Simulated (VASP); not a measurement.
A VASP calculation is set up with these files.

INCAR:
```
SYSTEM = Tc
PREC = Accurate
ENCUT = 400
EDIFF = 1E-6
NELM = 100
ALGO = Normal
LREAL = .FALSE.
LASPH = .TRUE.
ISMEAR = 1
SIGMA = 0.1
GGA = PE
LMAXMIX = 4
LWAVE = .FALSE.
LCHARG = .FALSE.
ISIF = 2
```

### POSCAR
```
Tc
1
    1.3973907847    -2.4204096152     0.0000000000
    1.3974084281     2.4204062789     0.0000000000
    0.0000000000     0.0000000000     4.4778225457
Tc
2
Direct
  0.3333330000   0.6666670000   0.2500000000
  0.6666670000   0.3333330000   0.7500000000
```

File KPOINTS:
```
Automatic mesh
0
Gamma
11 11 6
0 0 0
```

POTCAR, in this order: Tc_pv (PBE.64 set). Program: vasp_std.

One choice in this input is risky. Which, and does it do harm here?

The risk: the lattice vectors carry noise near SYMPREC. Here it does harm to the symmetry and the cost: VASP finds 8 space group operations instead of 24, and so needs 144 irreducible k-points instead of 64. The results hardly suffer: the run (PBE GGA, plane waves, VASP's PBE PAW potentials (set 64)) converges to nearly the same energy and pressure as with the clean hexagonal cell.
### OSZICAR
```
       N       E                     dE             d eps       ncg     rms          rms(c)
DAV:   1     0.274791213944E+03    0.27479E+03   -0.14694E+04  5000   0.131E+03
DAV:   2    -0.153840420840E+02   -0.29018E+03   -0.28736E+03  5431   0.410E+02
DAV:   3    -0.221013786800E+02   -0.67173E+01   -0.65250E+01  5891   0.731E+01
DAV:   4    -0.221605522435E+02   -0.59174E-01   -0.59052E-01  5371   0.685E+00
DAV:   5    -0.221611112108E+02   -0.55897E-03   -0.55891E-03  5438   0.623E-01    0.215E+01
DAV:   6    -0.207844247587E+02    0.13767E+01   -0.36239E+00  5216   0.183E+01    0.594E+00
DAV:   7    -0.206472485701E+02    0.13718E+00   -0.56444E-01  5722   0.640E+00    0.784E-01
DAV:   8    -0.206381127468E+02    0.91358E-02   -0.82903E-03  5057   0.959E-01    0.202E-01
DAV:   9    -0.206380784013E+02    0.34345E-04   -0.51104E-04  5790   0.191E-01    0.223E-02
DAV:  10    -0.206380794421E+02   -0.10407E-05   -0.27238E-05  5268   0.443E-02    0.136E-02
DAV:  11    -0.206380785012E+02    0.94084E-06   -0.47501E-06  4909   0.214E-02
   1 F= -.20638079E+02 E0= -.20638531E+02  d E =0.135800E-02
```

The compound is Tc in the hcp structure. The cell was not relaxed at this level.
